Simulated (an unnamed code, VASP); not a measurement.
# Cross-check of B32H63C21N39O14 between VASP and the unnamed code, part 2 of 2

One calculation is typed for both programs; each brings its own data sets. How far apart do they land? The cell is taken from a series of runs on this material, whose earlier steps may have relaxed, scaled, displaced or heated it; both programs get it as it stands.

VASP 6.6.1 and the unnamed code.

So far: The structure; the unnamed code: single point, LDA.

**3. VASP: single point, LDA**

Level of this step: LDA; plane waves and PAW (B, N, C, H, O) (VASP).

The same cell, functional (in two slightly different forms) and mesh now go to VASP, with its own data sets.

Lines of VASP's logs that name or quote its potential files are left out.

Contents of INCAR:

```
SYSTEM = B32H63C21N39O14
PREC = Accurate
ENCUT = 600
EDIFF = 1E-06
NELM = 120
ISMEAR = 0
SIGMA = 0.01
LREAL = Auto
ALGO = Normal
GGA = CA
NBANDS = 379
LORBIT = 11
LWAVE = .FALSE.
LCHARG = .FALSE.
ISIF = 2
LASPH = .TRUE.
GGA_COMPAT = .FALSE.
EFERMI = MIDGAP
```

Contents of POSCAR:

```
B32H63C21N39O14
1.0
   10.0000000000      0.0000000000      0.0000000000
    0.0000000000      8.6602500000      0.0000000000
    0.0000000000      0.0000000000     18.5652300000
B N C H O
32 39 21 63 14
Direct
    0.0000000000      0.0000000000      0.0000000000
    0.1250000000      0.2500000000      0.0000000000
    0.0000000000      0.5000000000      0.0000000000
    0.1250000000      0.7500000000      0.0000000000
    0.2500000000      0.0000000000      0.0000000000
    0.3750000000      0.2500000000      0.0000000000
    0.2500000000      0.5000000000      0.0000000000
    0.3750000000      0.7500000000      0.0000000000
    0.5000000000      0.0000000000      0.0000000000
    0.6250000000      0.2500000000      0.0000000000
    0.5000000000      0.5000000000      0.0000000000
    0.6250000000      0.7500000000      0.0000000000
    0.7500000000      0.0000000000      0.0000000000
    0.8750000000      0.2500000000      0.0000000000
    0.7500000000      0.5000000000      0.0000000000
    0.8750000000      0.7500000000      0.0000000000
    0.0000000000      0.1666700000      0.1804400000
    0.1250000000      0.4166600000      0.1804400000
    0.0000000000      0.6666700000      0.1804400000
    0.1250000000      0.9166700000      0.1804400000
    0.2500000000      0.1666700000      0.1804400000
    0.3750000000      0.4166600000      0.1804400000
    0.2500000000      0.6666700000      0.1804400000
    0.3750000000      0.9166700000      0.1804400000
    0.5000000000      0.1666700000      0.1804400000
    0.6250000000      0.4166600000      0.1804400000
    0.5000000000      0.6666700000      0.1804400000
    0.6250000000      0.9166700000      0.1804400000
    0.7500000000      0.1666700000      0.1804400000
    0.8750000000      0.4166600000      0.1804400000
[... 133 atom lines left out ...]
    0.9552300000      0.6884400000      0.5785400000
    0.0896300000      0.8634800000      0.6337200000
    0.2120400000      0.3561800000      0.4606600000
    0.9903500000      0.3724700000      0.4674500000
    0.6665200000      0.6285400000      0.6385800000
    0.5013500000      0.5808700000      0.5609000000
```

Contents of KPOINTS:

```
Automatic mesh
0
Gamma
1 1 1
0 0 0
```

The projector-augmented-wave data sets are B, N, C, H and O (LDA family, release 64).

Started as:

```bash
> export OMP_NUM_THREADS=3
> mpirun -np 1 vasp_gam
```

Numbers of over 12 decimals in the logs are rounded to 6 here.

What it wrote:

```text
[banner, memory and clock lines left out]
running    1 mpi-ranks, on    1 nodes
[...]
Offloading initialized ...    1 GPUs detected
[...]
LDA part: xc-table for (Slater(with rela. corr.)+CA(PZ))
 , standard interpolation
 POSCAR, INCAR and KPOINTS ok, starting setup
[...]
entering main loop
       N       E                     dE             d eps       ncg     rms          rms(c)
DAV:   1     0.443040101204E+04    0.44304E+04   -0.30964E+05   758   0.148E+03
DAV:   2    -0.855479412749E+03   -0.52859E+04   -0.49886E+04   977   0.336E+02
DAV:   3    -0.134664182304E+04   -0.49116E+03   -0.48634E+03   924   0.107E+02
DAV:   4    -0.135823196090E+04   -0.11590E+02   -0.11552E+02   948   0.174E+01
[...]
DAV:  18    -0.123253655035E+04    0.46192E-05   -0.98814E-06   940   0.127E-02    0.427E-03
DAV:  19    -0.123253655117E+04   -0.82343E-06   -0.11908E-05   868   0.574E-03    0.251E-03
DAV:  20    -0.123253655120E+04   -0.30210E-07   -0.60127E-07   620   0.227E-03
   1 F= -.12325366E+04 E0= -.12325366E+04  d E =0.000000E+00
```

OUTCAR, selected parts (step 3):

```text
  FREE ENERGIE OF THE ION-ELECTRON SYSTEM (eV)
  ---------------------------------------------------
  free  energy   TOTEN  =     -1232.5365512047 eV

  energy  without entropy=    -1232.5365512047  energy(sigma->0) =    -1232.53655120
```

The run ends at a pressure of -0.25 GPa, with forces up to 4.0 eV/Å.

**4. Differences**

Known differences besides the potentials themselves: the two LDA forms differ slightly; fixed occupations in the unnamed code, narrow Gaussian smearing in VASP; the cutoff is 420 eV in the unnamed code and 600 eV in VASP (PREC = Accurate, projectors in real space); VASP's log shows a relativistic correction to its local exchange, the unnamed code's none. Total energies have different zeros and are not compared.

Compared:

```
              quantity  unnamed  VASP  difference
        pressure (GPa)   -0.55  -0.25       -0.30
gap on the k mesh (eV)   3.257  3.264      -0.007
```

Forces on 10 of the 169 atoms, those with the largest forces and the largest differences (eV/Å; atoms numbered as in POSCAR):

```
atom         unnamed x, y, z            VASP x, y, z
 N70    0.328, 1.175, -3.277    0.353, 1.189, -3.246
 C80    2.375, 2.489, -0.677    2.363, 2.483, -0.682
 C81    3.464, -0.111, 1.131    3.462, -0.128, 1.170
 C86    2.704, -0.350, 1.942    2.769, -0.493, 2.187
 C91   -2.580, -1.136, 1.273   -2.702, -1.476, 1.201
 C92  -2.777, -1.003, -0.824  -3.115, -1.181, -0.656
H140   -0.856, -1.631, 3.468   -0.875, -1.656, 3.520
O157   -1.041, 0.399, -1.227   -1.283, 0.801, -1.239
O166     1.786, 1.270, 0.027     2.250, 1.448, 0.043
O168     2.195, 1.055, 0.432     2.707, 1.242, 0.581
```

The forces differ by 84 meV/Å r.m.s., which is 11.4 % of the r.m.s. force of 0.735 eV/Å (both taken over all components). A gap on the mesh is an upper bound, since the band edges may lie between its points.

**5. Summary of results**

- r.m.s. force difference (single point, LDA): 11 % of the r.m.s. force

The r.m.s. force difference is 11 % of the r.m.s. force (single point, LDA), beyond the 3 % picked in this series as the mark of a large difference. What causes the difference of the single point, LDA pair stays open here. How closely two codes agree says nothing of how well the functional describes the real material.

[Lines on the potential files, build, host, timing and source positions are cut from VASP's logs without a mark.]

[Logs are printed without paths, hosts, clocks, repeated set-up lines and the standing remarks that a program may print on its own settings, such as how far it seeks lower states.]

[Hosts, paths, dates, database ids (printed as entryN), source tags and the programs' standing remarks are cut or masked in the printed files.]

[VASP runs that did not converge can be left out without a line of their own.]
